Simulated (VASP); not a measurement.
Method: optB88-vdW, VASP's PBE PAW potentials (set 64) (plane waves; VASP).

VASP ran on this input.

### INCAR
```
# general
SYSTEM  =EuS
PREC    =Accurate
ENCUT   =520   # plane-wave cut-off (eV)
LREAL   =.FALSE.
LASPH   =.TRUE.   # aspherical one-centre terms

# electronic loop
EDIFF   =1E-7
NELM    =100
ALGO    =Normal
LMAXMIX =6   # l cut-off of mixed one-centre charges

# smearing
ISMEAR  =-5

# functional
GGA     =BO
LUSE_VDW=.TRUE.
AGGAC   =0.0
PARAM1  =0.1833333333
PARAM2  =0.22

# ions
ISIF    =2   # forces and stress, cell fixed

# output
LWAVE   =.FALSE.
LCHARG  =.TRUE.
LORBIT  =11   # lm-projected
NEDOS   =601   # DOS grid
```

### POSCAR
```
EuS
1.0
  0.0000000000   2.9250206277   2.9250206277
  2.9250206277   0.0000000000   2.9250206277
  2.9250206277   2.9250206277   0.0000000000
Eu S
1 1
Direct
  0.0000000000   0.0000000000   0.0000000000
  0.5000000000   0.5000000000   0.5000000000
```

KPOINTS:
```
K-points
0
G
 9 9 9
```

POTCAR, in this order: Eu_2 S (PBE.64 set). Program: vasp_std.

The run wrote:

OSZICAR:
```
       N       E                     dE             d eps       ncg     rms          rms(c)
DAV:   1     0.741158624395E+02    0.74116E+02   -0.59160E+03   802   0.113E+03
DAV:   2    -0.107087840188E+01   -0.75187E+02   -0.71459E+02  1159   0.291E+02
DAV:   3    -0.713788121478E+01   -0.60670E+01   -0.60018E+01  1271   0.649E+01
DAV:   4    -0.723078182308E+01   -0.92901E-01   -0.92739E-01  1244   0.691E+00
DAV:   5    -0.723319132659E+01   -0.24095E-02   -0.24087E-02  1267   0.102E+00    0.138E+01
DAV:   6    -0.686282346315E+01    0.37037E+00   -0.11460E+00  1233   0.620E+00    0.981E+00
DAV:   7    -0.687147009934E+01   -0.86466E-02   -0.18961E-01  1324   0.286E+00    0.374E+00
DAV:   8    -0.687337964523E+01   -0.19095E-02   -0.25253E-02  1171   0.113E+00    0.200E-01
DAV:   9    -0.687353151806E+01   -0.15187E-03   -0.10157E-03  1059   0.267E-01    0.992E-02
DAV:  10    -0.687373916926E+01   -0.20765E-03   -0.37410E-04   987   0.130E-01    0.813E-02
DAV:  11    -0.687373089212E+01    0.82771E-05   -0.11745E-04  1235   0.789E-02    0.151E-02
DAV:  12    -0.687373190467E+01   -0.10126E-05   -0.35116E-06   976   0.164E-02    0.157E-02
DAV:  13    -0.687373196680E+01   -0.62127E-07   -0.76077E-07  1257   0.854E-03
   1 F= -.68737320E+01 E0= -.68737320E+01  d E =0.000000E+00
```

### OUTCAR
```
------------------------ aborting loop because EDIFF is reached ----------------------------------------
  FORCE on cell =-STRESS in cart. coord.  units (eV):
  Direction    XX          YY          ZZ          XY          YZ          ZX
  --------------------------------------------------------------------------------------
  Total       -0.0007903     -0.0007903     -0.0007903     -0.0000000      0.0000000      0.0000000
  in kB       -0.0252993     -0.0252993     -0.0252993     -0.0000000      0.0000000      0.0000000
  external PRESSURE =      -0.0252993 kB  Pullay stress =       0.0000000 kB
  volume of cell :       50.05
      direct lattice vectors                 reciprocal lattice vectors
     0.000000000  2.925020628  2.925020628    -0.170938965  0.170938965  0.170938965
     2.925020628  0.000000000  2.925020628     0.170938965 -0.170938965  0.170938965
     2.925020628  2.925020628  0.000000000     0.170938965  0.170938965 -0.170938965
  FREE ENERGIE OF THE ION-ELECTRON SYSTEM (eV)
  ---------------------------------------------------
  free  energy   TOTEN  =        -6.8737319668 eV

  energy  without entropy=       -6.8737319668  energy(sigma->0) =       -6.87373197

 total charge

# of ion       s       p       d       tot
------------------------------------------
    1        0.268   6.640   0.698   7.606
    2        1.325   2.480   0.000   3.805
--------------------------------------------------
tot          1.593   9.120   0.698  11.411
```
(Selected blocks of OUTCAR.)

The 4f electrons are frozen in the core of the lanthanide potential, so 4f levels, which can set the real gap, and their magnetism are missing.

The compound is EuS in the rock salt structure. It was relaxed first, which changed the volume by -6 %.
